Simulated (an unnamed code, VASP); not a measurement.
## MgBe2SeS2 in VASP and in the unnamed code

File INCAR:

```
SYSTEM = MgBe2SeS2
PREC = Accurate
ENCUT = 600
EDIFF = 1E-6
ISMEAR = 0
SIGMA = 0.1
LREAL = .FALSE.
LASPH = .TRUE.
NELM = 80
ALGO = Normal
ISIF = 3
LWAVE = .FALSE.
LCHARG = .FALSE.
GGA = PE
IBRION = 2
NSW = 90
EDIFFG = -0.04
```

KPOINTS

```
Automatic mesh
0
G
  6 6 4
  0 0 0
```

POSCAR

```
MgBe2SeS2
1.0
    4.2659487900      0.0000000000      0.0000000000
   -2.1329743900      3.6944200200      0.0000000000
    0.0000000000      0.0000000000      4.9993786500
Mg Be Se S
1 2 1 2
Direct
    0.0000000000      0.0000000000      0.5000000000
    0.6666666700      0.3333333300      0.5000000000
    0.0000000000      0.0000000000      0.0000000000
    0.3333333300      0.6666666700      0.0000000000
    0.3333333300      0.6666666700      0.5000000000
    0.6666666700      0.3333333300      0.0000000000
```

Input for the unnamed code:

```yaml
crystal:
  lattice:
    - [4.26594879, 0.0, 0.0]
    - [-2.13297439, 3.69442002, 0.0]
    - [0.0, 0.0, 4.99937865]
  atoms:
    - { symbol: Mg, position: [0.0, 0.0, 0.5] }
    - { symbol: Be, position: [0.66666667, 0.33333333, 0.5] }
    - { symbol: Be, position: [0.0, 0.0, 0.0] }
    - { symbol: Se, position: [0.33333333, 0.66666667, 0.0] }
    - { symbol: S, position: [0.33333333, 0.66666667, 0.5] }
    - { symbol: S, position: [0.66666667, 0.33333333, 0.0] }
basis:
  ecutwfc: 420
kpoints:
  mp_grid: { grid: [6, 6, 4] }
hamiltonian:
  xc: pbe
scf:
  occupations: { method: gaussian, width: 0.1 }
  lower_state_search: "off"
output:
  forces: true
  stress: true
  eigenvalues: true
relax:
  adjacent_minimum: "off"
  f_tol: 0.04
  max_steps: 70
  cell: { stress_tol: 0.4 }
```

Alike in both runs: task relaxation of cell and atoms; functional PBE; k mesh 6 × 6 × 4; occupations gaussian, width 0.1 eV; no spin polarisation.

|  | VASP | unnamed code |
| --- | --- | --- |
| version | VASP 6.6.1 | unnamed code |
| potentials or method | VASP PAW PBE potentials, release 64 (Mg, Be, Se, S) | scalar-relativistic, plane waves, PAW |
| plane-wave cutoff (eV) | 600 | 420 |
| valence electrons in the cell | 24 | 42 |

```csv
,VASP,unnamed code,unnamed code less VASP
"gap on the k mesh at the Fermi level, each at its own relaxed structure (eV)",none,none,-
relaxed volume (Å³/atom),16.04,15.98,-0.067
relaxed cell length with the largest relative difference (Å),5.066,5.059,-0.0077
energy change over the relaxation (meV/atom),-189,-189,-0.3
```

A gap of «none» marks a metal or a gap that the smearing closes. The two sets of potentials don't hold the same shells in valence.

Caveats: the volume moved by over 15 % (VASP).

How long it took:

|  | VASP | unnamed code |
| --- | --- | --- |
| wall time | not given | 33 s |
| run on | 1 core | 1 thread |
| processor | Intel Xeon Platinum 8488C (Sapphire Rapids) | Intel Xeon at 2.7 GHz |
| launch command | `mpirun -np 1 vasp_std > vasp.out` | `dft run input.yaml --threads 1 --pin off --max-ram 2560MiB --backend cpu --events-out ev --progress --plain --runs-dir out` |

Each time is that of a single run on a host shared with other jobs, which can slow it. The unnamed code's time covers its whole relaxation, of 6 steps. The unnamed code was a development build. These times show the scale of the cost.
